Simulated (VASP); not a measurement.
OSZICAR of a VASP run on MgF2 (rutile):

File OSZICAR:
```
       N       E                     dE             d eps       ncg     rms          rms(c)
DAV:   1     0.224474705761E+03    0.22447E+03   -0.18742E+04  1008   0.154E+03
DAV:   2    -0.308903390548E+02   -0.25537E+03   -0.24543E+03  1252   0.408E+02
DAV:   3    -0.434191865173E+02   -0.12529E+02   -0.12485E+02  1128   0.943E+01
DAV:   4    -0.435221876114E+02   -0.10300E+00   -0.10294E+00  1104   0.964E+00
DAV:   5    -0.435230196349E+02   -0.83202E-03   -0.83197E-03  1096   0.875E-01    0.813E+00
DAV:   6    -0.490569689026E+02   -0.55339E+01   -0.98222E+01   960   0.144E+02    0.657E+00
DAV:   7    -0.497974680653E+02   -0.74050E+00   -0.17818E+00  1080   0.126E+01    0.330E+00
DAV:   8    -0.501423698248E+02   -0.34490E+00   -0.52284E+00  1100   0.171E+01    0.367E+00
DAV:   9    -0.488916733444E+02    0.12507E+01   -0.33292E+00  1040   0.149E+01    0.188E+00
DAV:  10    -0.499422842485E+02   -0.10506E+01   -0.55928E-01   960   0.918E+00    0.200E+00
DAV:  11    -0.498963508588E+02    0.45933E-01   -0.18615E-01  1092   0.367E+00    0.568E-01
DAV:  12    -0.498961357379E+02    0.21512E-03   -0.16388E-02  1016   0.118E+00    0.222E-01
DAV:  13    -0.498953348681E+02    0.80087E-03   -0.24517E-03  1052   0.604E-01    0.142E-01
DAV:  14    -0.498971065633E+02   -0.17717E-02   -0.35952E-03  1108   0.540E-01    0.313E-02
DAV:  15    -0.498971320876E+02   -0.25524E-04   -0.10443E-04  1024   0.131E-01    0.863E-03
DAV:  16    -0.498971828940E+02   -0.50806E-04   -0.18583E-05   988   0.598E-02    0.406E-03
DAV:  17    -0.498971893778E+02   -0.64838E-05   -0.56965E-06  1132   0.298E-02    0.374E-04
DAV:  18    -0.498971899828E+02   -0.60505E-06   -0.53922E-07  1028   0.810E-03    0.914E-04
DAV:  19    -0.498971903151E+02   -0.33229E-06   -0.29055E-07   888   0.621E-03    0.341E-04
DAV:  20    -0.498971903454E+02   -0.30253E-07   -0.65730E-08   584   0.307E-03
   1 F= -.49897190E+02 E0= -.49897190E+02  d E =-.498972E+02
       N       E                     dE             d eps       ncg     rms          rms(c)
DAV:   1    -0.498972304834E+02   -0.40168E-04   -0.10102E-01   960   0.301E+00    0.107E-01
DAV:   2    -0.498974155465E+02   -0.18506E-03   -0.28414E-03  1096   0.503E-01    0.629E-02
DAV:   3    -0.498974223637E+02   -0.68171E-05   -0.12257E-04  1064   0.125E-01    0.249E-02
DAV:   4    -0.498974096896E+02    0.12674E-04   -0.47365E-05  1024   0.970E-02    0.180E-03
DAV:   5    -0.498974221904E+02   -0.12501E-04   -0.32363E-05   976   0.689E-02    0.404E-03
DAV:   6    -0.498974409389E+02   -0.18748E-04   -0.34473E-06  1028   0.208E-02    0.184E-03
DAV:   7    -0.498974418913E+02   -0.95236E-06   -0.28616E-07   840   0.674E-03    0.915E-04
DAV:   8    -0.498974419385E+02   -0.47273E-07   -0.34699E-07  1020   0.661E-03
   2 F= -.49897442E+02 E0= -.49897442E+02  d E =-.251593E-03
       N       E                     dE             d eps       ncg     rms          rms(c)
DAV:   1    -0.498973997112E+02    0.42180E-04   -0.36853E-02   960   0.182E+00    0.646E-02
DAV:   2    -0.498974654049E+02   -0.65694E-04   -0.10405E-03  1096   0.304E-01    0.380E-02
DAV:   3    -0.498974675077E+02   -0.21028E-05   -0.43209E-05  1064   0.741E-02    0.151E-02
DAV:   4    -0.498974627654E+02    0.47423E-05   -0.16313E-05  1016   0.570E-02    0.113E-03
DAV:   5    -0.498974663060E+02   -0.35406E-05   -0.11128E-05   976   0.405E-02    0.243E-03
DAV:   6    -0.498974731714E+02   -0.68653E-05   -0.13288E-06  1028   0.131E-02    0.108E-03
DAV:   7    -0.498974733301E+02   -0.15870E-06   -0.56391E-08   516   0.291E-03    0.645E-04
DAV:   8    -0.498974734300E+02   -0.99939E-07   -0.15866E-07   604   0.461E-03
   3 F= -.49897473E+02 E0= -.49897473E+02  d E =-.283085E-03
```

### Question
Which electronic solver shows in the log?

### Answer
It is blocked Davidson (ALGO = Normal, or the opening steps of other solvers). The INCAR had ALGO = Normal.

### Question
Can the final energy be trusted as converged?

### Answer
The run converged. It stopped with EDIFF = 1E-7, NELM = 100, NSW = 30 and EDIFFG = -0.01 after 3 ionic steps (TPSS meta-GGA, plane waves, VASP's PBE PAW potentials (set 64)).

The compound is MgF2 in the rutile structure. This cell is one point of a volume scan, at 0.97 of the reference volume. Symmetry was kept, so distortions that lower it aren't found.
